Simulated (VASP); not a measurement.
Input:

```yaml
crystal:
  lattice:
    - [2.01500, -3.49008, 0.00000]
    - [2.01500, 3.49008, 0.00000]
    - [0.00000, 0.00000, 5.22000]
  atoms:
    - { symbol: Te, position: [0.33333, 0.66667, 0.25400] }
    - { symbol: Te, position: [0.66667, 0.33333, 0.74600] }
    - { symbol: Pt, position: [0.00000, 0.00000, 0.00000] }
```

All values below come from PBE GGA, VASP's PBE PAW potentials (set 64) (plane waves; VASP). Run with 400 eV cut-off, 7×7×5 Γ-centred mesh, first-order Methfessel-Paxton smearing of 0.10 eV, potentials Te Pt.

Q: Give the stress tensor in GPa (positive for a compressed cell).

A: 
```
5.96  0.00  0.00
0.00  5.96  0.00
0.00  0.00  5.27
```
The pressure is its mean diagonal, 5.73 GPa.

The compound is PtTe2 in the 1T layered structure. The cell was not relaxed at this level.
